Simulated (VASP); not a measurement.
Consider the following.

```
Cs
1.0
   -3.11716     3.11716     3.11716
    3.11716    -3.11716     3.11716
    3.11716     3.11716    -3.11716
Cs
1
Direct
  0.00000   0.00000   0.00000
```

All values below come from MS2 meta-GGA, VASP's PBE PAW potentials (set 64) (plane waves; VASP). Numerical set-up: 520 eV cut-off, 9×9×9 Γ-centred mesh, tetrahedra with Blöchl corrections, potentials Cs_sv.

Unless said otherwise, spin-orbit coupling is left out, though it shifts the bands of the heavy elements here.

Tabulate the total density of states (states/eV per cell) against energy (eV; zero at the valence-band maximum or, without a gap, the Fermi level).

```json
[
 {"E (eV)": "-9.94", "DOS (states/eV)": "0.00"},
 {"E (eV)": "-9.55", "DOS (states/eV)": "0.00"},
 {"E (eV)": "-9.26", "DOS (states/eV)": "0.00"},
 {"E (eV)": "-8.87", "DOS (states/eV)": "0.00"},
 {"E (eV)": "-8.57", "DOS (states/eV)": "0.00"},
 {"E (eV)": "-8.18", "DOS (states/eV)": "0.00"},
 {"E (eV)": "-7.89", "DOS (states/eV)": "0.00"},
 {"E (eV)": "-7.50", "DOS (states/eV)": "0.00"},
 {"E (eV)": "-7.21", "DOS (states/eV)": "0.00"},
 {"E (eV)": "-6.81", "DOS (states/eV)": "0.00"},
 {"E (eV)": "-6.52", "DOS (states/eV)": "0.00"},
 {"E (eV)": "-6.13", "DOS (states/eV)": "0.00"},
 {"E (eV)": "-5.84", "DOS (states/eV)": "0.00"},
 {"E (eV)": "-5.45", "DOS (states/eV)": "0.00"},
 {"E (eV)": "-5.15", "DOS (states/eV)": "0.00"},
 {"E (eV)": "-4.76", "DOS (states/eV)": "0.00"},
 {"E (eV)": "-4.47", "DOS (states/eV)": "0.00"},
 {"E (eV)": "-4.08", "DOS (states/eV)": "0.00"},
 {"E (eV)": "-3.78", "DOS (states/eV)": "0.00"},
 {"E (eV)": "-3.39", "DOS (states/eV)": "0.00"},
 {"E (eV)": "-3.10", "DOS (states/eV)": "0.00"},
 {"E (eV)": "-2.71", "DOS (states/eV)": "0.00"},
 {"E (eV)": "-2.41", "DOS (states/eV)": "0.00"},
 {"E (eV)": "-2.02", "DOS (states/eV)": "0.00"},
 {"E (eV)": "-1.73", "DOS (states/eV)": "0.00"},
 {"E (eV)": "-1.34", "DOS (states/eV)": "0.29"},
 {"E (eV)": "-1.04", "DOS (states/eV)": "0.45"},
 {"E (eV)": "-0.65", "DOS (states/eV)": "0.68"},
 {"E (eV)": "-0.36", "DOS (states/eV)": "0.89"},
 {"E (eV)": "0.03", "DOS (states/eV)": "1.48"},
 {"E (eV)": "0.32", "DOS (states/eV)": "1.48"},
 {"E (eV)": "0.71", "DOS (states/eV)": "1.47"},
 {"E (eV)": "1.01", "DOS (states/eV)": "2.49"},
 {"E (eV)": "1.40", "DOS (states/eV)": "2.18"},
 {"E (eV)": "1.69", "DOS (states/eV)": "3.05"}
]
```
Only eight bands were computed, four of them semicore, so the table stops below 2 eV: higher up, states from further bands are missing, and the last rows may already be somewhat low.

Within 2 eV below the Fermi level the largest weight inside VASP's projection spheres is Cs s, then Cs p.

The compound is Cs in the bcc structure. It was relaxed first, which changed the volume by +7 %.
